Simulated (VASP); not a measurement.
These are PBE GGA with spin-orbit coupling, VASP's PBE PAW potentials (set 64) (plane waves; VASP) values and carry that method's errors.

Input for VASP

KPOINTS:
```
Regular mesh
0
gamma
 6 6 4
```

INCAR:
```
SYSTEM = SnS2
PREC = Accurate
ENCUT = 400
EDIFF = 1E-6
NELM = 100
ALGO = Normal
LREAL = .FALSE.
LASPH = .TRUE.
ISMEAR = 0
SIGMA = 0.05
GGA = PE
LMAXMIX = 4
LWAVE = .TRUE.
LCHARG = .FALSE.
LSORBIT = .TRUE.
MAGMOM = 0 0 0 0 0 0 0 0 0
GGA_COMPAT = .FALSE.
```

**POSCAR**
```
SnS2
3.7009340
  1.0000000801   0.0000000000   0.0000000000
 -0.5000000400   0.8660255280   0.0000000000
  0.0000000000   0.0000000000   1.8024367336
Sn S
1 2
Direct
  0.0000000000   0.0000000000   0.0000000000
  0.3333330000   0.6666670000   0.2216044030
  0.6666670000   0.3333330000   0.7783955970
```

POTCAR, in this order: Sn_d S (PBE.64 set). Program: vasp_ncl.

The run wrote:

### OSZICAR
```
       N       E                     dE             d eps       ncg     rms          rms(c)
DAV:   1     0.233322883039E+03    0.23332E+03   -0.10430E+04  1668   0.148E+03
DAV:   2     0.224581774038E+02   -0.21086E+03   -0.20363E+03  1730   0.406E+02
DAV:   3    -0.118742582434E+02   -0.34332E+02   -0.33393E+02  1952   0.159E+02
DAV:   4    -0.137079054157E+02   -0.18336E+01   -0.18195E+01  1954   0.399E+01
DAV:   5    -0.137736055081E+02   -0.65700E-01   -0.65623E-01  2468   0.739E+00    0.818E+00
DAV:   6    -0.132819374440E+02    0.49167E+00   -0.85817E-01  2282   0.123E+01    0.585E+00
DAV:   7    -0.132616750647E+02    0.20262E-01   -0.30780E-01  2178   0.386E+00    0.203E+00
DAV:   8    -0.132608261149E+02    0.84895E-03   -0.24842E-02  2282   0.183E+00    0.917E-01
DAV:   9    -0.132612559361E+02   -0.42982E-03   -0.24047E-03  2206   0.389E-01    0.277E-01
DAV:  10    -0.132613438036E+02   -0.87868E-04   -0.47127E-04  2308   0.236E-01    0.105E-01
DAV:  11    -0.132613720002E+02   -0.28197E-04   -0.17650E-04  2038   0.935E-02    0.379E-02
DAV:  12    -0.132613966808E+02   -0.24681E-04   -0.27423E-05  1678   0.426E-02    0.286E-02
DAV:  13    -0.132613968907E+02   -0.20988E-06   -0.18672E-06  1840   0.117E-02
   1 F= -.13261397E+02 E0= -.13261397E+02  d E =-.188123E-12  mag=    -0.0000     0.0000    -0.0000
```

File OUTCAR:
```
------------------------ aborting loop because EDIFF is reached ----------------------------------------
  FORCE on cell =-STRESS in cart. coord.  units (eV):
  Direction    XX          YY          ZZ          XY          YZ          ZX
  --------------------------------------------------------------------------------------
  Total        0.0192282      0.0192282      0.0090488      0.0000000     -0.0000000      0.0000000
  in kB        0.3893354      0.3893354      0.1832213      0.0000000     -0.0000000      0.0000000
  external PRESSURE =       0.3206307 kB  Pullay stress =       0.0000000 kB
  volume of cell :       79.13
      direct lattice vectors                 reciprocal lattice vectors
     3.700934296  0.000000000  0.000000000     0.270202041  0.156001211  0.000000000
    -1.850467148  3.205103321  0.000000000     0.000000000  0.312002422  0.000000000
     0.000000000  0.000000000  6.670699390     0.000000000  0.000000000  0.149909319
  FREE ENERGIE OF THE ION-ELECTRON SYSTEM (eV)
  ---------------------------------------------------
  free  energy   TOTEN  =       -13.2613968907 eV

  energy  without entropy=      -13.2613968907  energy(sigma->0) =      -13.26139689

 Ion:    1  E_soc:     -0.0855940

 Ion:    2  E_soc:     -0.0022217

 Ion:    3  E_soc:     -0.0022217
```
(Selected blocks of OUTCAR.)

OUTCAR:
```
 val. band max:        2.9087487823   @ k =   0.1667   0.0000   0.0000

 cond. band min:       4.4357794919   @ k =   0.5000   0.0000   0.5000


 Fermi energy:         3.1486102924

 k-point     1 :       0.0000    0.0000    0.0000
  band No.  band energies     occupation
      1     -18.4343      1.00000
      2     -18.4343      1.00000
      3     -18.4126      1.00000
      4     -18.4126      1.00000
      5     -17.4171      1.00000
      6     -17.4171      1.00000
      7     -17.3800      1.00000
      8     -17.3800      1.00000
      9     -17.3743      1.00000
     10     -17.3743      1.00000
     11     -10.3707      1.00000
     12     -10.3707      1.00000
     13      -8.6207      1.00000
     14      -8.6207      1.00000
     15      -2.1092      1.00000
     16      -2.1092      1.00000
     17       2.3334      1.00000
     18       2.3334      1.00000
     19       2.4967      1.00000
     20       2.4967      1.00000
     21       2.6157      1.00000
     22       2.6157      1.00000
     23       2.7532      1.00000
     24       2.7532      1.00000
     25       2.7990      1.00000
     26       2.7990      1.00000
     27       4.9264      0.00000
     28       4.9264      0.00000
     29       6.6583      0.00000
     30       6.6583      0.00000
     31       8.1575      0.00000
     32       8.1575      0.00000
     33       8.5306      0.00000
     34       8.5306      0.00000

 k-point     2 :       0.1667    0.0000    0.0000
  band No.  band energies     occupation
      1     -18.4321      1.00000
      2     -18.4321      1.00000
      3     -18.4138      1.00000
      4     -18.4138      1.00000
      5     -17.4151      1.00000
      6     -17.4151      1.00000
      7     -17.3860      1.00000
      8     -17.3860      1.00000
      9     -17.3692      1.00000
     10     -17.3692      1.00000
     11     -10.0806      1.00000
     12     -10.0806      1.00000
     13      -8.4269      1.00000
     14      -8.4269      1.00000
...
```

Without a dispersion term in the relaxation, distances and binding between the weakly bound layers, chains or molecules are unreliable, and so is what depends on them.

The structure comes from a computed database's SnS2 entry (P-3m1); how it stands against other phases isn't given here. It was relaxed first, which changed the volume by +9 %.
